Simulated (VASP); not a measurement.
# Which face does Cd expose?

How do surface energy, work function and relaxation of Cd depend on the face?

Program: VASP 6.6.1. Level of theory: PBE; plane waves and PAW (Cd). Results are calculated unless marked as measured.

## (1) Set-up

It takes space group P6_3/mmc (No. 194, hexagonal). Conventional cell: a = 2.980 Å, b = 2.980 Å, c = 5.620 Å, α = 90.00°, β = 90.00°, γ = 120.00°. Cd has 12 Cd at 2.98 to 3.29 Å nearest.

Structure file:

```cif
data_structure
_symmetry_space_group_name_H-M 'P 1'
_symmetry_Int_Tables_number 1
_cell_length_a 2.9800
_cell_length_b 2.9800
_cell_length_c 5.6203
_cell_angle_alpha 90.000
_cell_angle_beta 90.000
_cell_angle_gamma 120.000
_cell_volume 43.22
loop_
_atom_site_label
_atom_site_type_symbol
_atom_site_fract_x
_atom_site_fract_y
_atom_site_fract_z
_atom_site_occupancy
Cd1 Cd 0.00000 0.00000 0.00000 1
Cd2 Cd 0.33333 0.66667 0.50000 1
```

## (2) The bulk reference, job relaxation, k-mesh 15×15×7

The bulk crystal is relaxed first, so that the slabs are cut at this functional's lattice.

INCAR

```
SYSTEM = Cd
PREC = Accurate
ENCUT = 420
EDIFF = 1E-06
NELM = 120
ISMEAR = 1
SIGMA = 0.15
LREAL = .FALSE.
ALGO = Normal
GGA = PE
NBANDS = 18
LORBIT = 11
LWAVE = .FALSE.
LCHARG = .FALSE.
KPAR = 4
IBRION = 2
NSW = 30
ISIF = 3
EDIFFG = -0.01
POTIM = 0.4
```

POSCAR

```
Cd
1.0
    2.9800000000      0.0000000000      0.0000000000
   -1.4900000000      2.5807557033      0.0000000000
    0.0000000000      0.0000000000      5.6202800000
Cd
2
Direct
    0.0000000000      0.0000000000      0.0000000000
    0.3333333333      0.6666666667      0.5000000000
```

KPOINTS

```
Automatic mesh
0
Gamma
15 15 7
0 0 0
```

The projector-augmented-wave data sets are Cd (PBE family, release 64).

On the command line:

```bash
$ mpirun -np 4 vasp_std
```

Log:

```text
[banner, memory and clock lines left out]
running    4 mpi-ranks, on    1 nodes
 distrk:  each k-point on    1 cores,    4 groups
 distr:  one band on    1 cores,    1 groups

 POSCAR found type information on POSCAR Cd
 POSCAR found :  1 types and       2 ions
 LDA part: xc-table for (Slater+PW92), standard interpolation
 POSCAR, INCAR and KPOINTS ok, starting setup
 FFT: planning ... GRIDC
 FFT: planning ... GRID_SOFT
 FFT: planning ... GRID
 WAVECAR not read
 entering main loop
       N       E                     dE             d eps       ncg     rms          rms(c)
DAV:   1     0.155230792258E+03    0.15523E+03   -0.12080E+04  4000   0.114E+03
DAV:   2     0.184760206618E+01   -0.15338E+03   -0.14905E+03  3994   0.322E+02
DAV:   3    -0.157006032191E+01   -0.34177E+01   -0.34124E+01  4478   0.560E+01
DAV:   4    -0.157530118122E+01   -0.52409E-02   -0.52404E-02  4290   0.198E+00
DAV:   5    -0.157531705896E+01   -0.15878E-04   -0.15878E-04  4234   0.109E-01    0.451E+00
DAV:   6    -0.147645366774E+01    0.98863E-01   -0.26038E-01  4148   0.624E+00    0.359E+00
DAV:   7    -0.147146802218E+01    0.49856E-02   -0.29686E-02  4190   0.166E+00    0.168E+00
DAV:   8    -0.147168394003E+01   -0.21592E-03   -0.35242E-03  4086   0.768E-01    0.936E-02
DAV:   9    -0.147172337640E+01   -0.39436E-04   -0.20052E-05  4502   0.489E-02    0.385E-02
DAV:  10    -0.147176316436E+01   -0.39788E-04   -0.36084E-05  4158   0.596E-02    0.360E-03
DAV:  11    -0.147176362782E+01   -0.46346E-06   -0.45484E-08  2428   0.224E-03
   1 F= -.14717636E+01 E0= -.14716186E+01  d E =-.147176E+01
 curvature:   0.00 expect dE= 0.000E+00 dE for cont linesearch  0.000E+00
 trial: gam= 0.00000 g(F)=  0.528E-47 g(S)=  0.242E-01 ort = 0.000E+00 (trialstep = 0.100E+01)
 search vector abs. value=  0.242E-01
 bond charge predicted
       N       E                     dE             d eps       ncg     rms          rms(c)
DAV:   1    -0.190384922246E+01   -0.43209E+00   -0.79310E+00  4012   0.349E+01    0.527E+00
DAV:   2    -0.151913888910E+01    0.38471E+00   -0.93136E-01  4018   0.123E+01    0.162E+00
DAV:   3    -0.149159242635E+01    0.27546E-01   -0.45206E-02  4198   0.240E+00    0.138E+00
DAV:   4    -0.148475636092E+01    0.68361E-02   -0.43146E-03  4042   0.502E-01    0.192E-01
DAV:   5    -0.148467998858E+01    0.76372E-04   -0.20718E-04  4270   0.111E-01    0.586E-02
DAV:   6    -0.148470645836E+01   -0.26470E-04   -0.66276E-05  4488   0.829E-02    0.279E-02
DAV:   7    -0.148470251040E+01    0.39480E-05   -0.15221E-05  4090   0.485E-02    0.192E-03
DAV:   8    -0.148470248734E+01    0.23063E-07   -0.95380E-08  2026   0.364E-03
   2 F= -.14847025E+01 E0= -.14843325E+01  d E =-.129389E-01
[... from here on, the cycles between the ionic steps are left out ...]
   3 F= -.14848582E+01 E0= -.14844701E+01  d E =-.130946E-01
   4 F= -.14848321E+01 E0= -.14844392E+01  d E =-.130684E-01
   5 F= -.14851265E+01 E0= -.14847358E+01  d E =-.294457E-03
   6 F= -.14858055E+01 E0= -.14855234E+01  d E =-.973391E-03
   7 F= -.14856349E+01 E0= -.14857772E+01  d E =-.802837E-03
   8 F= -.14860659E+01 E0= -.14859537E+01  d E =-.123378E-02
   9 F= -.14861168E+01 E0= -.14861554E+01  d E =-.128478E-02
 curvature:  -3.53 expect dE=-0.594E-03 dE for cont linesearch -0.418E-04
 ZBRENT: interpolating
 opt :   7.0002  next Energy=    -1.486137 (dE=-0.130E-02)
 bond charge predicted
       N       E                     dE             d eps       ncg     rms          rms(c)
DAV:   1    -0.148667972421E+01   -0.56215E-03   -0.24721E-02  4030   0.129E+00    0.118E-01
DAV:   2    -0.148628690709E+01    0.39282E-03   -0.26581E-04  4052   0.205E-01    0.652E-02
DAV:   3    -0.148611548963E+01    0.17142E-03   -0.23981E-04  4046   0.137E-01    0.215E-02
DAV:   4    -0.148611566152E+01   -0.17188E-06   -0.25775E-05  4150   0.550E-02    0.126E-02
DAV:   5    -0.148611551665E+01    0.14487E-06   -0.10042E-06  2070   0.123E-02
  10 F= -.14861155E+01 E0= -.14860904E+01  d E =-.128344E-02
 curvature:  -1.71 expect dE=-0.209E-04 dE for cont linesearch -0.800E-05
 trial: gam=-0.12860 g(F)=  0.307E-47 g(S)=  0.122E-04 ort = 0.388E-04 (trialstep = 0.223E+01)
 search vector abs. value=  0.756E-05
 reached required accuracy - stopping structural energy minimisation
```

Wall time 32 s (4 MPI ranks of Intel Xeon 6975P-C (Granite Rapids), shared host); peak memory 0.69 GiB; 1.7 min of CPU time.

The logs omit lines about the potential files and the build; timing stands in the text.

From OUTCAR (step 2):

```text
ion  position               nearest neighbor table
   1  0.000  0.000  0.000-   2 3.29   2 3.29   2 3.29   2 3.29   2 3.29   2 3.29
   2  0.333  0.667  0.500-   1 3.29   1 3.29   1 3.29   1 3.29   1 3.29   1 3.29

  LATTYP: Found a hexagonal cell.
 ALAT       =     2.9800000000
 C/A-ratio  =     1.8860000000

 Subroutine GETGRP returns: Found 24 space group operations
 (whereof 12 operations were pure point group operations)

The static configuration has the point symmetry D_3h.
 The point group associated with its full space group is D_6h.

 Found    108 irreducible k-points:

   k-points           NKPTS =    108   k-points in BZ     NKDIM =    108   number of bands    NBANDS=     18

   dimension x,y,z NGX =    20 NGY =   20 NGZ =   40
   dimension x,y,z NGXF=    40 NGYF=   40 NGZF=   80

   ENCUT  =  420.0 eV  30.87 Ry    5.56 a.u.   4.98  4.98  9.39*2*pi/ulx,y,z

   NELECT =      24.0000    total number of electrons

 k-points in reciprocal lattice and weights: Automatic mesh
   0.00000000  0.00000000  0.00000000       0.001
   0.06666667  0.00000000  0.00000000       0.004
   0.13333333  0.00000000  0.00000000       0.004
   0.20000000  0.00000000  0.00000000       0.004
   0.26666667  0.00000000  0.00000000       0.004
   0.33333333 -0.00000000  0.00000000       0.004
   0.40000000  0.00000000  0.00000000       0.004
   0.46666667  0.00000000  0.00000000       0.004
   0.06666667  0.06666667  0.00000000       0.004
[...]
0.33333333  0.26666667  0.42857143       0.015
   0.33333333  0.33333333  0.42857143       0.003

 average (electrostatic) potential at core
       1 -39.6899       2 -39.6899

 E-fermi :   2.7239

 k-point     1 :       0.0000    0.0000    0.0000
  band No.  band energies     occupation
    ...
      9      -5.8925      2.00000
     10      -5.8116      2.00000
     11      -5.8116      2.00000
     12      -0.6424      2.00000
     13      -0.2500      2.00000
     14      12.3661      0.00000
     15      16.5320      0.00000
     16      17.0871      0.00000
     17      17.3707      0.00000
     18      17.3707      0.00000

 k-point     2 :       0.0667    0.0000    0.0000
  band No.  band energies     occupation
    ...
      9      -5.8648      2.00000
     10      -5.8116      2.00000
     11      -5.7977      2.00000
     12      -0.5762      2.00000
     13      -0.0852      2.00000
     14      12.5066      0.00000
     15      15.4505      0.00000
     16      16.4724      0.00000
     17      16.5398      0.00000
     18      16.8757      0.00000

 k-point     3 :       0.1333    0.0000    0.0000
  band No.  band energies     occupation
    ...
      9      -5.9911      2.00000
     10      -5.8134      2.00000
     11      -5.4854      2.00000
     12      -0.3672      2.00000
     13       0.3851      2.00000
     14      12.9088      0.00000
     15      12.9280      0.00000
     16      15.1584      0.00000
     17      16.3455      0.00000
     18      16.4382      0.00000

  Total       -0.0175913     -0.0175913      0.0037884     -0.0000000      0.0000000     -0.0000000
  in kB       -0.6223142     -0.6223142      0.1340206     -0.0000000      0.0000000     -0.0000000
  external PRESSURE =      -0.3702026 kB  Pullay stress =       0.0000000 kB

  energy-cutoff  :      420.00
  volume of cell :       45.29
      direct lattice vectors                 reciprocal lattice vectors
     3.004752877 -0.000000000  0.000000000     0.332806071  0.192145675  0.000000000
    -1.502376439  2.602192324 -0.000000000     0.000000000  0.384291350  0.000000000
     0.000000000 -0.000000000  5.792283127     0.000000000  0.000000000  0.172643494

 POSITION                                       TOTAL-FORCE (eV/Angst)
 -----------------------------------------------------------------------------------
     -0.00000      0.00000     -0.00000        -0.000000      0.000000      0.000000
     -0.00000      1.73479      2.89614         0.000000     -0.000000     -0.000000
 -----------------------------------------------------------------------------------
    total drift:                               -0.000000      0.000000     -0.000000

  FREE ENERGIE OF THE ION-ELECTRON SYSTEM (eV)
  ---------------------------------------------------
  free  energy   TOTEN  =        -1.4861155166 eV

  energy  without entropy=       -1.4860402521  energy(sigma->0) =       -1.48609043

 reached required accuracy - stopping structural energy minimisation

 total charge
# of ion       s       p       d       tot
------------------------------------------
    1        0.524   0.290   9.483  10.298
    2        0.524   0.290   9.483  10.298
--------------------------------------------------
tot          1.049   0.580  18.967  20.596

[... 3 further parts left out ...]
```

CONTCAR:

```
Cd
   1.00000000000000
     3.0047528772739285   -0.0000000000000000    0.0000000000000000
    -1.5023764386369642    2.6021923238365212   -0.0000000000000000
     0.0000000000000000   -0.0000000000000000    5.7922831269226043
  Cd
     2
Direct
     0.0000000000000000    0.0000000000000000    0.0000000000000000
     0.3333333332999970    0.6666666667000030    0.5000000000000000
```

The run keeps the 24 symmetry operations of its start, so it cannot find a distortion of lower symmetry.

The steps of the relaxation:

```tsv
step	energy less that of the first step (eV)	largest force (eV/Å)	pressure (GPa)	volume (Å³)
1	0.0000	0.0000	2.39	43.22
2	-0.0129	0.0000	0.24	44.86
3	-0.0131	0.0000	0.05	45.09
4	-0.0131	0.0000	-0.08	45.16
5	-0.0134	0.0000	-0.18	45.18
6	-0.0140	0.0000	-0.12	45.24
7	-0.0139	0.0000	-0.01	45.35
8	-0.0143	0.0000	-0.09	45.27
9	-0.0144	0.0000	-0.19	45.30
10	-0.0144	0.0000	-0.04	45.29
```

```tsv
conventional cell, symmetrised	before	after	change
a (Å)	2.980	3.005	+0.8 %
b (Å)	2.980	3.005	+0.8 %
c (Å)	5.620	5.792	+3.1 %
volume (Å³/atom)	21.61	22.64	+4.8 %
```

The relaxed structure:

```cif
data_structure
_symmetry_space_group_name_H-M 'P 1'
_symmetry_Int_Tables_number 1
_cell_length_a 3.0048
_cell_length_b 3.0048
_cell_length_c 5.7923
_cell_angle_alpha 90.000
_cell_angle_beta 90.000
_cell_angle_gamma 120.000
_cell_volume 45.29
loop_
_atom_site_label
_atom_site_type_symbol
_atom_site_fract_x
_atom_site_fract_y
_atom_site_fract_z
_atom_site_occupancy
Cd1 Cd 0.00000 0.00000 0.00000 1
Cd2 Cd 0.33333 0.66667 0.50000 1
```

Numbers from this step:

```yaml
electronic_cycles: 65
electrons: 24
free_energy_toten: -1.486 eV
fermi_energy: 2.724 eV
metallic: yes
```

The run ended after 10 ionic steps, 0.014 eV below its first step, once forces and stress met EDIFFG = -0.01.

Energy at zero smearing: -1.48609 eV.

## (3) The bulk reference, job self-consistent run, k-mesh 18×18×8

INCAR

```
SYSTEM = Cd
PREC = Normal
ENCUT = 320
EDIFF = 1E-06
NELM = 120
ISMEAR = 1
SIGMA = 0.15
LREAL = .FALSE.
ALGO = Fast
GGA = PE
NBANDS = 18
LORBIT = 11
LWAVE = .FALSE.
LCHARG = .FALSE.
KPAR = 4
```

POSCAR

```
Cd
1.0
    3.0047528773      0.0000000000      0.0000000000
   -1.5023764386      2.6021923238      0.0000000000
    0.0000000000      0.0000000000      5.7922831269
Cd
2
Direct
    0.0000000000      0.0000000000      0.0000000000
    0.3333333333      0.6666666667      0.5000000000
```

KPOINTS

```
Automatic mesh
0
Gamma
18 18 8
0 0 0
```

On the command line:

```bash
$ mpirun -np 4 vasp_std
```

Log:

```text
[... set-up lines as in an earlier step ...]
 entering main loop
       N       E                     dE             d eps       ncg     rms          rms(c)
DAV:   1     0.125084360125E+03    0.12508E+03   -0.10352E+04  7004   0.910E+02
DAV:   2     0.934550646774E+00   -0.12415E+03   -0.12143E+03  6884   0.284E+02
DAV:   3    -0.158346532661E+01   -0.25180E+01   -0.25142E+01  7678   0.462E+01
DAV:   4    -0.158675073936E+01   -0.32854E-02   -0.32852E-02  7302   0.146E+00
DAV:   5    -0.158676118278E+01   -0.10443E-04   -0.10444E-04  7226   0.836E-02    0.438E+00
RMM:   6    -0.150171426735E+01    0.85047E-01   -0.20893E-01  6710   0.419E+00    0.354E+00
RMM:   7    -0.149495104287E+01    0.67632E-02   -0.27204E-02  6851   0.122E+00    0.153E+00
RMM:   8    -0.149468575143E+01    0.26529E-03   -0.38527E-03  6941   0.825E-01    0.933E-02
RMM:   9    -0.149474274244E+01   -0.56991E-04   -0.24405E-04  7230   0.143E-01    0.426E-02
RMM:  10    -0.149477057334E+01   -0.27831E-04   -0.78506E-05  7075   0.111E-01    0.173E-02
RMM:  11    -0.149476907570E+01    0.14976E-05   -0.77366E-06  7267   0.254E-02    0.367E-03
RMM:  12    -0.149476909324E+01   -0.17543E-07   -0.34249E-07  4441   0.693E-03
   1 F= -.14947691E+01 E0= -.14946325E+01  d E =-.409773E-03
```

It took 5 s on 4 MPI ranks; peak memory 0.61 GiB.

OUTCAR, selected parts (step 3):

```text
  LATTYP: Found a hexagonal cell.
 ALAT       =     3.0047528773
 C/A-ratio  =     1.9277069907

 Found    185 irreducible k-points:

   k-points           NKPTS =    185   k-points in BZ     NKDIM =    185   number of bands    NBANDS=     18

   dimension x,y,z NGX =    14 NGY =   14 NGZ =   28
   dimension x,y,z NGXF=    28 NGYF=   28 NGZF=   56

   ENCUT  =  320.0 eV  23.52 Ry    4.85 a.u.   4.38  4.38  8.45*2*pi/ulx,y,z

   NELECT =      24.0000    total number of electrons

 E-fermi :   2.7016

 k-point     1 :       0.0000    0.0000    0.0000
  band No.  band energies     occupation
    ...
      9      -5.8905      2.00000
     10      -5.7891      2.00000
     11      -5.7891      2.00000
     12      -0.6379      2.00000
     13      -0.2484      2.00000
     14      12.3672      0.00000
     15      16.5426      0.00000
     16      17.0915      0.00000
     17      17.3712      0.00000
     18      17.3713      0.00000

 k-point     2 :       0.0556    0.0000    0.0000
  band No.  band energies     occupation
    ...
      9      -5.8268      2.00000
     10      -5.8255      2.00000
     11      -5.7890      2.00000
     12      -0.5922      2.00000
     13      -0.1333      2.00000
     14      12.4651      0.00000
     15      15.8576      0.00000
     16      16.5495      0.00000
     17      16.6859      0.00000
     18      16.9531      0.00000

  Total        0.2013031      0.2013031      0.1316528      0.0000000     -0.0000000      0.0000000
  in kB        7.1213635      7.1213635      4.6573910      0.0000000     -0.0000000      0.0000000
  external PRESSURE =       6.3000393 kB  Pullay stress =       0.0000000 kB

  energy-cutoff  :      320.00
  volume of cell :       45.29
      direct lattice vectors                 reciprocal lattice vectors
     3.004752877  0.000000000  0.000000000     0.332806071  0.192145675  0.000000000
    -1.502376439  2.602192324  0.000000000     0.000000000  0.384291350  0.000000000
     0.000000000  0.000000000  5.792283127     0.000000000  0.000000000  0.172643494

 POSITION                                       TOTAL-FORCE (eV/Angst)
 -----------------------------------------------------------------------------------
      0.00000      0.00000      0.00000        -0.000000      0.000000      0.000000
     -0.00000      1.73479      2.89614         0.000000     -0.000000      0.000000
 -----------------------------------------------------------------------------------
    total drift:                               -0.000002      0.000001     -0.000000

  FREE ENERGIE OF THE ION-ELECTRON SYSTEM (eV)
  ---------------------------------------------------
  free  energy   TOTEN  =        -1.4947690932 eV

  energy  without entropy=       -1.4943593198  energy(sigma->0) =       -1.49463250

 total charge
# of ion       s       p       d       tot
------------------------------------------
    1        0.527   0.290   9.462  10.279
    2        0.527   0.290   9.462  10.279
--------------------------------------------------
tot          1.053   0.580  18.925  20.558

[... 2 parts as in an earlier step ...]

[... 7 further parts left out ...]
```

This step gave:

```yaml
electronic_cycles: 12
free_energy_toten: -1.495 eV
energy_at_zero_smearing: -1.495 eV
fermi_energy: 2.702 eV
```

Energy at zero smearing: -1.49463 eV.

The run ends at a pressure of 0.63 GPa.

[end of part 1 of 3]

[Lines on the potential files, build, host, timing and source positions are cut from VASP's logs without a mark.]

[Logs are printed without paths, hosts, clocks, repeated set-up lines and the standing remarks that a program may print on its own settings, such as how far it seeks lower states.]

[Hosts, paths, dates, database ids (printed as entryN), source tags and the programs' standing remarks are cut or masked in the printed files.]

[Runs that stopped without an error message from VASP are left out.]

[In band tables of VASP the shares of atoms and orbitals are scaled to a sum of 1 inside the atoms' spheres.]
